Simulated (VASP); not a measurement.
Input:

```xyz
6
Lattice="1.6398 -2.8403 0.0000 1.6398 2.8403 0.0000 0.0000 0.0000 12.9587" Properties=species:S:1:pos:R:3 pbc="T T T"
W      1.6398     0.9468     3.2397
W      1.6398    -0.9468     9.7190
Se     1.6398     0.9468    11.3907
Se     1.6398    -0.9468     4.9113
Se     1.6398    -0.9468     1.5680
Se     1.6398     0.9468     8.0474
```

Level of theory: PBE GGA, VASP's PBE PAW potentials (set 64) (plane waves; VASP 6.6.1). Run with 300 eV cut-off, 5×5×1 Γ-centred mesh, Fermi-Dirac smearing of 0.020 eV, potentials W_sv Se.

At this cut-off the stress carries a Pulay error, which pulls relaxed volumes low. Energy and stress use the plane-wave basis of the starting cell.

The ions, cell shape and volume are relaxed. Which structure does the run end with?

```xyz
6
Lattice="1.6608 -2.8766 0.0000 1.6608 2.8766 0.0000 0.0000 0.0000 14.2658" Properties=species:S:1:pos:R:3 pbc="T T T"
W      1.6608     0.9589     3.5664
W      1.6608    -0.9589    10.6993
Se     1.6608     0.9589    12.3794
Se     1.6608    -0.9589     5.2465
Se     1.6608    -0.9589     1.8864
Se     1.6608     0.9589     9.0193
```
Space group P6_3/mmc (194), at a tolerance of 0.03 Å.

How do energy and volume change from the first to the last step?

The energy (σ→0) changes by -24.2 meV/atom and the volume by +12.9 %, in 27 ionic steps, of which the first 25 are listed.

```json
[
 {"step": "1", "E(σ→0) (eV)": "-43.0554", "max force (eV/Å)": "0.276", "pressure (GPa)": "5.01", "volume (Å³)": "120.71"},
 {"step": "2", "E(σ→0) (eV)": "-42.8988", "max force (eV/Å)": "1.331", "pressure (GPa)": "-7.36", "volume (Å³)": "132.04"},
 {"step": "3", "E(σ→0) (eV)": "-43.1142", "max force (eV/Å)": "0.332", "pressure (GPa)": "0.18", "volume (Å³)": "124.45"},
 {"step": "4", "E(σ→0) (eV)": "-43.1142", "max force (eV/Å)": "0.321", "pressure (GPa)": "0.26", "volume (Å³)": "124.37"},
 {"step": "5", "E(σ→0) (eV)": "-43.1293", "max force (eV/Å)": "0.225", "pressure (GPa)": "0.13", "volume (Å³)": "125.46"},
 {"step": "6", "E(σ→0) (eV)": "-43.1408", "max force (eV/Å)": "0.064", "pressure (GPa)": "-0.05", "volume (Å³)": "127.29"},
 {"step": "7", "E(σ→0) (eV)": "-43.1531", "max force (eV/Å)": "0.067", "pressure (GPa)": "-0.02", "volume (Å³)": "127.91"},
 {"step": "8", "E(σ→0) (eV)": "-43.1788", "max force (eV/Å)": "0.070", "pressure (GPa)": "0.13", "volume (Å³)": "129.75"},
 {"step": "9", "E(σ→0) (eV)": "-43.1906", "max force (eV/Å)": "0.062", "pressure (GPa)": "0.79", "volume (Å³)": "133.31"},
 {"step": "10", "E(σ→0) (eV)": "-43.1918", "max force (eV/Å)": "0.059", "pressure (GPa)": "0.64", "volume (Å³)": "132.55"},
 {"step": "11", "E(σ→0) (eV)": "-43.1971", "max force (eV/Å)": "0.170", "pressure (GPa)": "-0.73", "volume (Å³)": "135.92"},
 {"step": "12", "E(σ→0) (eV)": "-43.1974", "max force (eV/Å)": "0.149", "pressure (GPa)": "-0.48", "volume (Å³)": "135.27"},
 {"step": "13", "E(σ→0) (eV)": "-43.1977", "max force (eV/Å)": "0.142", "pressure (GPa)": "0.38", "volume (Å³)": "136.73"},
 {"step": "14", "E(σ→0) (eV)": "-43.2005", "max force (eV/Å)": "0.000", "pressure (GPa)": "-0.03", "volume (Å³)": "136.02"},
 {"step": "15", "E(σ→0) (eV)": "-43.2005", "max force (eV/Å)": "0.003", "pressure (GPa)": "-0.07", "volume (Å³)": "136.01"},
 {"step": "16", "E(σ→0) (eV)": "-43.1997", "max force (eV/Å)": "0.075", "pressure (GPa)": "-0.26", "volume (Å³)": "135.64"},
 {"step": "17", "E(σ→0) (eV)": "-43.2005", "max force (eV/Å)": "0.006", "pressure (GPa)": "-0.05", "volume (Å³)": "135.99"},
 {"step": "18", "E(σ→0) (eV)": "-43.2006", "max force (eV/Å)": "0.007", "pressure (GPa)": "0.08", "volume (Å³)": "135.87"},
 {"step": "19", "E(σ→0) (eV)": "-43.2006", "max force (eV/Å)": "0.009", "pressure (GPa)": "0.15", "volume (Å³)": "135.84"},
 {"step": "20", "E(σ→0) (eV)": "-43.2006", "max force (eV/Å)": "0.007", "pressure (GPa)": "0.12", "volume (Å³)": "135.86"},
 {"step": "21", "E(σ→0) (eV)": "-43.2006", "max force (eV/Å)": "0.007", "pressure (GPa)": "0.12", "volume (Å³)": "135.87"},
 {"step": "22", "E(σ→0) (eV)": "-43.2007", "max force (eV/Å)": "0.007", "pressure (GPa)": "0.07", "volume (Å³)": "135.93"},
 {"step": "23", "E(σ→0) (eV)": "-43.2007", "max force (eV/Å)": "0.015", "pressure (GPa)": "0.05", "volume (Å³)": "135.97"},
 {"step": "24", "E(σ→0) (eV)": "-43.2007", "max force (eV/Å)": "0.017", "pressure (GPa)": "0.02", "volume (Å³)": "136.04"},
 {"step": "25", "E(σ→0) (eV)": "-43.2007", "max force (eV/Å)": "0.023", "pressure (GPa)": "-0.09", "volume (Å³)": "136.25"}
]
```

The structure is a typed WSe2 crystal (P6_3/mmc). This run relaxes it without a dispersion correction. PBE alone misses the van der Waals attraction between the layers, so the large growth of c is a fault of the method, not a property of WSe2. Symmetry was kept, so distortions that lower it aren't found. The k-mesh is coarse (spacing up to 0.44 per Å, 2π included), so the numbers may not be converged in it. The run is one of a series of settings (EDIFFG = -0.01, IBRION = 2, ISIF = 3, NSW = 50 against the base run), some of them coarse on purpose.
